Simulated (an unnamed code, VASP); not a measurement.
# MoSeS in two plane-wave programs

Aim: how closely do two programs agree when they are given the same cell, functional and k mesh? The cell is taken from a series of runs on this material, whose earlier steps may have relaxed, scaled, displaced or heated it; both programs get it as it stands.

Main program and level: unnamed code; plane waves, with VASP 6.6.1 beside it; PBEsol.

**1. Set-up**

The cell holds 3 atoms: 1 Mo, 1 S and 1 Se. Its edges and angles: a = 3.203 Å, b = 3.251 Å, c = 30.400 Å, α = 90.0°, β = 90.0°, γ = 119.5°. Vacuum lies along c.

Coordinates:

```cif
data_structure
_symmetry_space_group_name_H-M 'P 1'
_symmetry_Int_Tables_number 1
_cell_length_a 3.2031
_cell_length_b 3.2513
_cell_length_c 30.4000
_cell_angle_alpha 90.000
_cell_angle_beta 90.000
_cell_angle_gamma 119.511
_cell_volume 275.52
loop_
_atom_site_label
_atom_site_type_symbol
_atom_site_fract_x
_atom_site_fract_y
_atom_site_fract_z
_atom_site_occupancy
Mo1 Mo 0.33413 0.66827 0.32974 1
S2 S 0.66622 0.33245 0.37952 1
Se3 Se 0.66631 0.33262 0.27429 1
```

**2. VASP: zone-centre phonons, PBEsol, pair 1**

Second derivatives magnify differences that forces hide, and they need a tight electronic threshold.

Lines of VASP's logs that name or quote its potential files are left out.

The input, INCAR:

```
SYSTEM = MoSeS
PREC = Accurate
ENCUT = 500
EDIFF = 1E-08
NELM = 120
ISMEAR = 0
SIGMA = 0.01
LREAL = .FALSE.
ALGO = Normal
GGA = PS
NBANDS = 19
LASPH = .TRUE.
LORBIT = 11
LWAVE = .FALSE.
LCHARG = .FALSE.
ISIF = 2
IBRION = 8
GGA_COMPAT = .FALSE.
EFERMI = MIDGAP
NELMDL = -8
KPAR = 2
```

The input, POSCAR:

```
MoSeS
1.0
    3.2031081881      0.0000000000      0.0000000000
   -1.6015540940      2.8294525232      0.0000000000
    0.0000000000      0.0000000000     30.4000000000
Mo S Se
1 1 1
Direct
    0.3341329324      0.6682658648      0.3297378379
    0.6662235132      0.3324470265      0.3795227128
    0.6663102210      0.3326204420      0.2742920809
```

The input, KPOINTS:

```
Automatic mesh
0
Gamma
12 12 1
0 0 0
```

The projector-augmented-wave data sets are Mo_sv, S and Se (PBE family, release 64).

The run is started by

```console
$ mpirun -np 2 vasp_std
```

Numbers of over 12 decimals in the logs are rounded to 6 here.

Output:

```text
[banner, memory and clock lines left out]
running    2 mpi-ranks, on    1 nodes
 distrk:  each k-point on    1 cores,    2 groups
 distr:  one band on    1 cores,    1 groups

 POSCAR found type information on POSCAR MoS Se
 POSCAR found :  3 types and       3 ions
|                                                                             |
|               ----> ADVICE to this user running VASP <----                  |
|                                                                             |
|     You enforced a specific xc type in the INCAR file but a different       |
|     [... a line on the potential file left out ...]
|     I HOPE YOU KNOW WHAT YOU ARE DOING!                                     |
|                                                                             |

 LDA part: xc-table for (Slater+PW92), standard interpolation
 POSCAR, INCAR and KPOINTS ok, starting setup
 FFT: planning ... GRIDC
 FFT: planning ... GRID_SOFT
 FFT: planning ... GRID
 WAVECAR not read
 entering main loop
       N       E                     dE             d eps       ncg     rms          rms(c)
DAV:   1     0.146586347640E+03    0.14659E+03   -0.12525E+04  2314   0.989E+02
DAV:   2    -0.107943703813E+02   -0.15738E+03   -0.15364E+03  2313   0.209E+02
DAV:   3    -0.236326298018E+02   -0.12838E+02   -0.12783E+02  2282   0.555E+01
DAV:   4    -0.237844478188E+02   -0.15182E+00   -0.15131E+00  2096   0.676E+00
DAV:   5    -0.237875513594E+02   -0.31035E-02   -0.31023E-02  2172   0.944E-01
DAV:   6    -0.237876665099E+02   -0.11515E-03   -0.11515E-03  2190   0.166E-01
DAV:   7    -0.237876713358E+02   -0.48259E-05   -0.48258E-05  2198   0.305E-02
DAV:   8    -0.237876716014E+02   -0.26557E-06   -0.26551E-06  2230   0.666E-03    0.220E+01
DAV:   9    -0.228497934023E+02    0.93788E+00   -0.93656E+00  1726   0.190E+01    0.711E+00
DAV:  10    -0.226934432139E+02    0.15635E+00   -0.52477E+00  1780   0.129E+01    0.556E+00
DAV:  11    -0.224746274564E+02    0.21882E+00   -0.11914E+00  1744   0.649E+00    0.127E+00
DAV:  12    -0.224722745561E+02    0.23529E-02   -0.43671E-02  1999   0.130E+00    0.746E-01
DAV:  13    -0.224693970919E+02    0.28775E-02   -0.14243E-02  1885   0.800E-01    0.125E-01
DAV:  14    -0.224691116762E+02    0.28542E-03   -0.82141E-04  2070   0.170E-01    0.578E-02
[...]
DAV:  24    -0.224697879024E+02   -0.71044E-05   -0.23846E-07  1750   0.127E-03    0.541E-04
DAV:  25    -0.224697896750E+02   -0.17726E-05   -0.22163E-08  1862   0.445E-04    0.246E-04
DAV:  26    -0.224697912496E+02   -0.15746E-05   -0.23863E-08  1592   0.445E-04    0.110E-04
DAV:  27    -0.224697918775E+02   -0.62794E-06   -0.46856E-09  1769   0.189E-04    0.130E-04
DAV:  28    -0.224697921138E+02   -0.23625E-06   -0.20220E-10  1532   0.992E-05    0.468E-05
DAV:  29    -0.224697921751E+02   -0.61341E-07    0.58016E-10  1288   0.790E-05    0.218E-05
DAV:  30    -0.224697921938E+02   -0.18680E-07    0.79492E-10  1145   0.320E-05    0.106E-05
DAV:  31    -0.224697921983E+02   -0.45029E-08    0.84007E-10  1075   0.156E-05
   1 F= -.22469792E+02 E0= -.22469792E+02  d E =0.000000E+00
 Linear response reoptimize wavefunctions to high precision
DAV:   1    -0.224697921991E+02   -0.75534E-09    0.86636E-10  1194   0.105E-05
DAV:   2    -0.224697921991E+02   -0.27285E-10    0.87414E-10  1162   0.358E-06
 Linear response DOF=           9
 Linear response progress:
  Degree of freedom:   1/  9
       N       E                     dE             d eps       ncg     rms          rms(c)
RMM:   1    -0.770726032337E+00   -0.77073E+00    0.37989E+00  3018   0.207E+01
RMM:   2    -0.566701808073E+00    0.20402E+00   -0.29234E-01  4212   0.369E+00    0.179E-01
RMM:   3    -0.565858938914E+00    0.84287E-03   -0.75268E-03  5685   0.565E-01    0.963E-02
RMM:   4    -0.564818404379E+00    0.10405E-02   -0.54013E-04  6485   0.179E-01    0.345E-02
RMM:   5    -0.564665073368E+00    0.15333E-03    0.21347E-05  6704   0.545E-02    0.641E-03
RMM:   6    -0.564745969749E+00   -0.80896E-04    0.30586E-05  6147   0.189E-02    0.208E-03
[...]
RMM:  13    -0.750739820928E+00   -0.12858E-06   -0.57147E-08  3077   0.213E-04    0.196E-05
RMM:  14    -0.750739939099E+00   -0.11817E-06   -0.22797E-08  3368   0.775E-05    0.126E-05
RMM:  15    -0.750740025851E+00   -0.86752E-07   -0.17628E-08  3115   0.583E-05    0.674E-06
RMM:  16    -0.750740013389E+00    0.12462E-07    0.86370E-10  3434   0.261E-05    0.346E-06
RMM:  17    -0.750740021100E+00   -0.77116E-08    0.41751E-09  3087   0.294E-05    0.242E-06
 first order change of Fermi-energy   0.11342E+01
 force on displaced ion       1 direction 3 :   0.000   0.044 -28.731
 Linear response progress:
  Degree of freedom:   4/  9
       N       E                     dE             d eps       ncg     rms          rms(c)
RMM:   1    -0.107254020191E+00   -0.10725E+00   -0.12735E-01  6946   0.176E+00
RMM:   2    -0.920550497889E-01    0.15199E-01   -0.12341E-02  4709   0.557E-01    0.127E-01
RMM:   3    -0.924134184385E-01   -0.35837E-03   -0.47960E-04  4767   0.125E-01    0.723E-02
RMM:   4    -0.926486269487E-01   -0.23521E-03   -0.66514E-05  4923   0.488E-02    0.141E-02
RMM:   5    -0.926314676907E-01    0.17159E-04   -0.36034E-06  5206   0.105E-02    0.590E-03
RMM:   6    -0.926127716721E-01    0.18696E-04   -0.70708E-07  5037   0.379E-03    0.198E-03
[...]
RMM:  14    -0.934020760900E-01   -0.79650E-08   -0.33710E-09  2563   0.576E-06    0.913E-07
 first order change of Fermi-energy  -0.66583E-02
 force on displaced ion       2 direction 2 :  -0.000  -9.512   0.299
 Linear response progress:
  Degree of freedom:   6/  9
       N       E                     dE             d eps       ncg     rms          rms(c)
RMM:   1    -0.169926792044E+00   -0.16993E+00   -0.10710E-01  4084   0.184E+00
RMM:   2    -0.153631369557E+00    0.16295E-01   -0.14394E-02  2760   0.585E-01    0.339E-01
RMM:   3    -0.153736800838E+00   -0.10543E-03   -0.11086E-03  2627   0.179E-01    0.250E-01
RMM:   4    -0.153935864386E+00   -0.19906E-03   -0.46839E-04  2510   0.124E-01    0.632E-02
RMM:   5    -0.153851848519E+00    0.84016E-04   -0.21225E-04  2485   0.888E-02    0.277E-02
RMM:   6    -0.153870554034E+00   -0.18706E-04   -0.12609E-05  2732   0.215E-02    0.700E-03
RMM:   7    -0.153875265705E+00   -0.47117E-05   -0.10324E-06  2979   0.580E-03    0.294E-03
RMM:   8    -0.153878757805E+00   -0.34921E-05   -0.13798E-07  2895   0.143E-03    0.115E-03
RMM:   9    -0.153881164383E+00   -0.24066E-05   -0.29694E-08  2672   0.985E-04    0.617E-04
RMM:  10    -0.153883501453E+00   -0.23371E-05   -0.14883E-08  2895   0.413E-04    0.168E-04
RMM:  11    -0.153885425975E+00   -0.19245E-05   -0.22531E-08  2803   0.385E-04    0.131E-04
RMM:  12    -0.153887421298E+00   -0.19953E-05   -0.20529E-08  2842   0.299E-04    0.833E-05
RMM:  13    -0.153888094305E+00   -0.67301E-06   -0.11204E-07  2918   0.145E-04    0.266E-05
RMM:  14    -0.153888261593E+00   -0.16729E-06    0.30585E-08  2969   0.890E-05    0.201E-05
RMM:  15    -0.153888243131E+00    0.18463E-07    0.10239E-08  3105   0.789E-05    0.133E-05
RMM:  16    -0.153888293900E+00   -0.50770E-07   -0.21340E-08  2975   0.346E-05    0.418E-06
RMM:  17    -0.153888301435E+00   -0.75346E-08    0.27646E-08  3024   0.264E-05    0.485E-06
 first order change of Fermi-energy  -0.36132E+00
 force on displaced ion       2 direction 3 :   0.000   0.299 -16.610
 Linear response progress:
  Degree of freedom:   7/  9
       N       E                     dE             d eps       ncg     rms          rms(c)
RMM:   1    -0.742930290370E-01   -0.74293E-01   -0.20258E-02  6919   0.126E+00
RMM:   2    -0.680659426388E-01    0.62271E-02   -0.67806E-03  4694   0.371E-01    0.872E-02
RMM:   3    -0.682102824109E-01   -0.14434E-03   -0.55046E-04  4926   0.779E-02    0.522E-02
RMM:   4    -0.683559440474E-01   -0.14566E-03   -0.66974E-05  4897   0.419E-02    0.652E-03
RMM:   5    -0.683340189327E-01    0.21925E-04   -0.36083E-06  5172   0.957E-03    0.216E-03
RMM:   6    -0.683298685288E-01    0.41504E-05    0.35898E-07  5388   0.285E-03    0.649E-04
RMM:   7    -0.683317631039E-01   -0.18946E-05   -0.13083E-08  5023   0.663E-04    0.100E-04
RMM:   8    -0.683320402492E-01   -0.27715E-06   -0.15357E-10  5474   0.176E-04    0.425E-05
RMM:   9    -0.683321114903E-01   -0.71241E-07   -0.17651E-08  5200   0.558E-05    0.988E-06
RMM:  10    -0.683321230124E-01   -0.11522E-07    0.43293E-09  5489   0.158E-05    0.334E-06
RMM:  11    -0.683321294952E-01   -0.64829E-08   -0.97693E-10  5117   0.628E-06    0.162E-06
 first order change of Fermi-energy  -0.29553E-03
 force on displaced ion       3 direction 1 :  -8.701  -0.001  -0.000
 Linear response progress:
  Degree of freedom:   8/  9
       N       E                     dE             d eps       ncg     rms          rms(c)
RMM:   1    -0.753076007962E-01   -0.75308E-01   -0.21012E-02  3978   0.126E+00
RMM:   2    -0.688254971169E-01    0.64821E-02   -0.68827E-03  2699   0.374E-01    0.877E-02
RMM:   3    -0.689661086203E-01   -0.14061E-03   -0.56120E-04  2839   0.787E-02    0.526E-02
RMM:   4    -0.691163858270E-01   -0.15028E-03   -0.68813E-05  2846   0.431E-02    0.742E-03
RMM:   5    -0.690989775295E-01    0.17408E-04   -0.66164E-06  2817   0.109E-02    0.440E-03
RMM:   6    -0.690898848641E-01    0.90927E-05   -0.85487E-07  2740   0.542E-03    0.116E-03
RMM:   7    -0.690896213308E-01    0.26353E-06   -0.12337E-07  3087   0.188E-03    0.506E-04
RMM:   8    -0.690917677843E-01   -0.21465E-05   -0.11772E-08  2997   0.598E-04    0.140E-04
RMM:   9    -0.690916980702E-01    0.69714E-07   -0.10411E-08  3005   0.138E-04    0.368E-05
RMM:  10    -0.690916211178E-01    0.76952E-07   -0.96416E-09  3100   0.515E-05    0.141E-05
RMM:  11    -0.690916280035E-01   -0.68857E-08   -0.64648E-09  2984   0.218E-05    0.570E-06
 first order change of Fermi-energy  -0.28600E-01
 force on displaced ion       3 direction 2 :  -0.000  -8.530  -0.252
 Linear response progress:
  Degree of freedom:   9/  9
       N       E                     dE             d eps       ncg     rms          rms(c)
RMM:   1    -0.139989888462E+00   -0.13999E+00   -0.72449E-03  4129   0.138E+00
RMM:   2    -0.130909465379E+00    0.90804E-02   -0.75603E-03  2740   0.392E-01    0.251E-01
RMM:   3    -0.130839646274E+00    0.69819E-04   -0.99423E-04  2657   0.135E-01    0.206E-01
RMM:   4    -0.130921248629E+00   -0.81602E-04   -0.31735E-04  2575   0.103E-01    0.513E-02
RMM:   5    -0.130894741781E+00    0.26507E-04   -0.10892E-04  2506   0.651E-02    0.122E-02
RMM:   6    -0.130896261433E+00   -0.15197E-05   -0.69294E-06  2878   0.152E-02    0.568E-03
RMM:   7    -0.130896682945E+00   -0.42151E-06   -0.11058E-06  2744   0.591E-03    0.213E-03
RMM:   8    -0.130899521330E+00   -0.28384E-05   -0.20249E-07  2707   0.227E-03    0.700E-04
RMM:   9    -0.130904693235E+00   -0.51719E-05   -0.58892E-08  2928   0.100E-03    0.264E-04
RMM:  10    -0.130906771105E+00   -0.20779E-05   -0.88212E-09  2805   0.403E-04    0.189E-04
RMM:  11    -0.130911813590E+00   -0.50425E-05   -0.76745E-08  2952   0.740E-04    0.172E-04
RMM:  12    -0.130912230565E+00   -0.41697E-06   -0.32414E-08  2948   0.301E-04    0.551E-05
RMM:  13    -0.130912711588E+00   -0.48102E-06   -0.16325E-09  2986   0.194E-04    0.567E-05
RMM:  14    -0.130912803752E+00   -0.92164E-07    0.34648E-08  3027   0.142E-04    0.174E-05
RMM:  15    -0.130912827402E+00   -0.23650E-07    0.15108E-08  3186   0.819E-05    0.961E-06
RMM:  16    -0.130912838105E+00   -0.10703E-07   -0.17827E-08  3039   0.561E-05    0.739E-06
RMM:  17    -0.130912875574E+00   -0.37469E-07   -0.86296E-09  2962   0.262E-05    0.577E-06
RMM:  18    -0.130912882222E+00   -0.66477E-08   -0.98870E-09  2958   0.184E-05    0.210E-06
 first order change of Fermi-energy  -0.77291E+00
 force on displaced ion       3 direction 3 :  -0.000  -0.253 -15.741
 Linear response finished
```

Hardware: 2 MPI ranks of AMD EPYC 7R43 (Zen 3), shared host.

OUTCAR, selected parts (step 2):

```text
ion  position               nearest neighbor table
   1  0.334  0.668  0.330-   2 2.40   2 2.40   2 2.41   3 2.51   3 2.51   3 2.52
   2  0.666  0.332  0.380-   1 2.40   1 2.40   1 2.41
   3  0.666  0.333  0.274-   1 2.51   1 2.51   1 2.52

  LATTYP: Found a base centered orthorhombic cell.
 ALAT       =     3.2031081881
 B/A-ratio  =     1.7666918237
 C/A-ratio  =     9.4907815206

 Subroutine GETGRP returns: Found  2 space group operations
 (whereof  2 operations were pure point group operations)

The static configuration has the point symmetry C_1h.

 Found     43 irreducible k-points:

   k-points           NKPTS =     43   k-points in BZ     NKDIM =     43   number of bands    NBANDS=     19

   dimension x,y,z NGX =    24 NGY =   24 NGZ =  224
   dimension x,y,z NGXF=    48 NGYF=   48 NGZF=  448

   ENCUT  =  500.0 eV  36.75 Ry    6.06 a.u.   5.84  5.93 55.43*2*pi/ulx,y,z

   NELECT =      26.0000    total number of electrons

 k-points in reciprocal lattice and weights: Automatic mesh
   0.00000000  0.00000000  0.00000000       0.007
   0.08333333  0.00000000  0.00000000       0.028
   0.16666667  0.00000000  0.00000000       0.028
   0.25000000  0.00000000  0.00000000       0.028
   0.33333333  0.00000000  0.00000000       0.028
   0.41666667 -0.00000000  0.00000000       0.028
   0.50000000  0.00000000  0.00000000       0.014
   0.00000000  0.08333333  0.00000000       0.014
   0.08333333  0.08333333  0.00000000       0.028
[...]
0.16666667  0.41666667  0.00000000       0.014
   0.00000000  0.50000000  0.00000000       0.007

 average (electrostatic) potential at core
       1 -84.4750       2 -94.4054       3 -61.0950

  Total       -0.2541931     -1.3208471      0.0705647     -0.0000000      0.0019812      0.0000000
  in kB       -1.4781777     -7.6809607      0.4103465     -0.0000000      0.0115210      0.0000000
  external PRESSURE =      -2.9162640 kB  Pullay stress =       0.0000000 kB

  energy-cutoff  :      500.00
  volume of cell :      275.52
      direct lattice vectors                 reciprocal lattice vectors
     3.203108188  0.000000000  0.000000000     0.312196761  0.176712631  0.000000000
    -1.601554094  2.829452523  0.000000000     0.000000000  0.353425262  0.000000000
     0.000000000  0.000000000 30.400000000     0.000000000  0.000000000  0.032894737

 POSITION                                       TOTAL-FORCE (eV/Angst)
 -----------------------------------------------------------------------------------
      0.00000      1.89083     10.02403         0.000000      0.000750      0.044061
      1.60155      0.94064     11.53749         0.000000      0.000217      0.003938
      1.60155      0.94113      8.33848        -0.000000     -0.000967     -0.047999
 -----------------------------------------------------------------------------------
    total drift:                                0.000000      0.000016     -0.000195

 Eigenvectors and eigenvalues of the dynamical matrix
 ----------------------------------------------------

   1 f  =   13.127115 THz    82.480096 2PiTHz  437.873423 cm-1    54.289361 meV
             X         Y         Z           dx          dy          dz
      0.000000  1.890827 10.024030     0.000000    0.019881   -0.579304
      1.601554  0.940643 11.537490    -0.000000   -0.035754    0.804313
      1.601554  0.941134  8.338479    -0.000000    0.000933    0.125753

   2 f  =   10.569529 THz    66.410308 2PiTHz  352.561531 cm-1    43.712039 meV
             X         Y         Z           dx          dy          dz
      0.000000  1.890827 10.024030     0.623182    0.000000    0.000000
      1.601554  0.940643 11.537490    -0.754259   -0.000000   -0.000000
      1.601554  0.941134  8.338479    -0.206729   -0.000000   -0.000000

   3 f  =   10.439961 THz    65.596211 2PiTHz  348.239620 cm-1    43.176191 meV
             X         Y         Z           dx          dy          dz
      0.000000  1.890827 10.024030    -0.000000    0.622974    0.035835
      1.601554  0.940643 11.537490     0.000000   -0.752777   -0.018488
      1.601554  0.941134  8.338479     0.000000   -0.206977   -0.027653

   4 f  =    8.735119 THz    54.884369 2PiTHz  291.372192 cm-1    36.125531 meV
             X         Y         Z           dx          dy          dz
      0.000000  1.890827 10.024030     0.000000   -0.008919    0.446469
      1.601554  0.940643 11.537490    -0.000000    0.034757    0.444611
      1.601554  0.941134  8.338479    -0.000000   -0.012047   -0.775599

   5 f  =    6.203090 THz    38.975162 2PiTHz  206.912798 cm-1    25.653906 meV
             X         Y         Z           dx          dy          dz
      0.000000  1.890827 10.024030    -0.384522   -0.000000    0.000000
      1.601554  0.940643 11.537490    -0.525678   -0.000000    0.000000
      1.601554  0.941134  8.338479     0.758819    0.000000   -0.000000

   6 f  =    6.145350 THz    38.612370 2PiTHz  204.986796 cm-1    25.415112 meV
             X         Y         Z           dx          dy          dz
      0.000000  1.890827 10.024030    -0.000000    0.384786   -0.017646
      1.601554  0.940643 11.537490    -0.000000    0.525409   -0.001126
      1.601554  0.941134  8.338479     0.000000   -0.758399    0.020096

   7 f/i=    0.001766 THz     0.011095 2PiTHz    0.058903 cm-1     0.007303 meV
             X         Y         Z           dx          dy          dz
      0.000000  1.890827 10.024030    -0.000000    0.372658    0.569682
      1.601554  0.940643 11.537490    -0.000000    0.215430    0.329466
      1.601554  0.941134  8.338479    -0.000000    0.338274    0.516915

   8 f/i=    0.002971 THz     0.018665 2PiTHz    0.099088 cm-1     0.012285 meV
             X         Y         Z           dx          dy          dz
      0.000000  1.890827 10.024030     0.000000    0.569644   -0.372745
      1.601554  0.940643 11.537490     0.000000    0.329205   -0.215665
      1.601554  0.941134  8.338479     0.000000    0.517123   -0.338028

   9 f/i=    0.003021 THz     0.018983 2PiTHz    0.100780 cm-1     0.012495 meV
             X         Y         Z           dx          dy          dz
      0.000000  1.890827 10.024030     0.681019   -0.000000    0.000000
      1.601554  0.940643 11.537490     0.393391   -0.000000    0.000000
      1.601554  0.941134  8.338479     0.617622   -0.000000    0.000000

 ELASTIC MODULI CONTR FROM IONIC RELAXATION (kBar)
 Direction    XX          YY          ZZ          XY          YZ          ZX
 --------------------------------------------------------------------------------
 XX         -75.3388    -56.0140   -185.4708     -0.0000      2.0412      0.0000
 YY         -56.0140    -78.6273   -191.7433     -0.0000     -1.4787     -0.0000
 ZZ        -185.4708   -191.7433   -535.0954     -0.0000     -0.0160     -0.0000
 XY          -0.0000     -0.0000     -0.0000    -12.0918     -0.0000      2.7714
 YZ           2.0412     -1.4787     -0.0160     -0.0000   -270.7981     -0.0000
 ZX           0.0000     -0.0000     -0.0000      2.7714     -0.0000   -236.8377
 --------------------------------------------------------------------------------
```

This run has no spin polarisation, so a moment on Mo, if there is one, isn't seen.

(Part 1 of 2 ends here.)

[Lines on the potential files, build, host, timing and source positions are cut from VASP's logs without a mark.]

[Logs are printed without paths, hosts, clocks, repeated set-up lines and the standing remarks that a program may print on its own settings, such as how far it seeks lower states.]

[Hosts, paths, dates, database ids (printed as entryN), source tags and the programs' standing remarks are cut or masked in the printed files.]

[VASP runs that did not converge can be left out without a line of their own.]
